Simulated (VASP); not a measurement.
Level of theory: HSE06 screened hybrid, VASP's PBE PAW potentials (set 64) (plane waves; VASP).

Input for VASP

### INCAR
```
! general
SYSTEM   = Ga36N35Si
PREC     = Normal
ENCUT    = 400
LREAL    = Auto   ! projection in real space or not
LASPH    = .TRUE.
ISYM     = 0
NELECT   = 289.0

! electronic loop
EDIFF    = 1E-5   ! SCF stop (eV)
NELM     = 50
NELMIN   = 4
ALGO     = Normal   ! blocked Davidson
LMAXMIX  = 4   ! l cut-off of mixed one-centre charges

! smearing
ISMEAR   = 0   ! Gaussian
SIGMA    = 0.05   ! width (eV)

! functional
GGA      = PE   ! PBE
LHFCALC  = .TRUE.
AEXX     = 0.25
HFSCREEN = 0.2
PRECFOCK = Fast

! spin
ISPIN    = 2
MAGMOM   = 72*0.0139
NUPDOWN  = 1

! ions
ISIF     = 0

! output
LWAVE    = .FALSE.
LCHARG   = .FALSE.
LORBIT   = 10
```

### POSCAR
```
Ga36N35Si
1
    4.8683178924    -8.4321738171     0.0000000000
    4.8683178924     8.4321738171     0.0000000000
    0.0000000000     0.0000000000    10.5562839808
Ga N Si
36 35 1
Direct
  0.2244339061   0.1114806897   0.2497379097
  0.1101503334   0.2217554413   0.0023212029
  0.2186223551   0.1093423093   0.7519266940
  0.1124129425   0.2229154581   0.4986565576
  0.2250560285   0.4460534980   0.2497179631
  0.1115041218   0.5557268956   0.0017889949
  0.2192313515   0.4434635280   0.7518256560
  0.1121290600   0.5563840348   0.4997430123
  0.2223055369   0.7776628545   0.2499837512
  0.1111513223   0.8889634949   0.0020082879
  0.2224973694   0.7782050207   0.7506501598
  0.1114797814   0.8886488954   0.4997641503
  0.5536827863   0.1114062489   0.2497625979
  0.4430767087   0.2194328522   0.9916321296
  0.5573929880   0.1092879531   0.7518765886
  0.4328487665   0.1991715948   0.5093770040
  0.5557779979   0.4437894405   0.2248827115
  0.4434111619   0.5568895899   0.9918592903
  0.5561205431   0.4446966211   0.7432434434
  0.4337486877   0.5671493635   0.5092245515
  0.5538542958   0.7749777872   0.2496789034
  0.4445600739   0.8889680507   0.0017423622
  0.5573417970   0.7817161261   0.7520563592
  0.4441710547   0.8887147190   0.4997728468
  0.8889000359   0.1109426949   0.2521296002
  0.7783134648   0.2217503951   0.0023701716
  0.8890104251   0.1114074251   0.7492520248
  0.7773790722   0.2230184931   0.4985472489
  0.8886797007   0.4461617185   0.2497769061
  0.7806411742   0.5568427883   0.9917561028
  0.8917753577   0.4433686257   0.7520353500
  0.8015268158   0.5671513844   0.5095061248
  0.8880197339   0.7749100564   0.2498326538
  0.7783852252   0.8899964128   0.0023686872
  0.8913497246   0.7818426462   0.7521532999
  0.7774526942   0.8879418794   0.4986866726
  0.2154973615   0.1043134594   0.4374404719
  0.1113424331   0.2221579685   0.1902775931
  0.2183093302   0.1095655867   0.9385444959
  0.1111514786   0.2225883561   0.6873217139
  0.2161383192   0.4445960185   0.4374452504
  0.1115937222   0.5555831740   0.1887608446
  0.2186927592   0.4422657607   0.9384861990
  0.1120480842   0.5566203414   0.6883290131
  0.2224794333   0.7779468795   0.4383250301
  0.1109900238   0.8884672860   0.1889294482
  0.2222772609   0.7779077205   0.9388150846
  0.1116192307   0.8889998542   0.6883942949
  0.5554918221   0.1043392579   0.4374687181
  0.4407748378   0.2148253254   0.1764953451
  0.5580063904   0.1096646585   0.9385074818
  0.4408793057   0.2150793700   0.6984130109
  0.4414127434   0.5585023093   0.1766860867
  0.5557945767   0.4444476437   0.9338523698
  0.4413729917   0.5595532474   0.6982588700
  0.5558115335   0.7846700777   0.4374082575
  0.4443240735   0.8884860843   0.1887388481
  0.5580168681   0.7816458198   0.9386572112
  0.4441584578   0.8888787254   0.6884118089
  0.8890130151   0.1112272396   0.4395816508
  0.7775841130   0.2221507071   0.1904119836
  0.8889387181   0.1111875494   0.9385414934
  0.7781136048   0.2226000889   0.6872979633
  0.8964329212   0.4446486603   0.4373949349
  0.7848405424   0.5586564337   0.1766251213
  0.8907177247   0.4421891662   0.9386581856
  0.7858988048   0.5596604170   0.6984901534
  0.8957767572   0.7844760306   0.4375139942
  0.7776328195   0.8883581748   0.1904015884
  0.8904713320   0.7816394372   0.9387687803
  0.7781026483   0.8893264094   0.6873990090
  0.5562835666   0.4443977732   0.4366457231
```

### KPOINTS
```
Automatic mesh
0
Gamma
1 1 1
0 0 0
```

POTCAR, in this order: Ga N Si (PBE.64 set). Program: vasp_gam. Read from the step before: WAVECAR.

Problem. What will the output report for the largest plane-wave count and FFT grid (NGX, NGY, NGZ)?

Solution. 
| Quantity | Result |
|---|---|
| largest plane-wave count | 7908 |
| FFT grid (NGX, NGY, NGZ) | 48 × 48 × 54 |

The cell is a supercell with a defect, built from GaN (wurtzite): Si_N, charge -2. The cell's shape comes from a PBE relaxation.
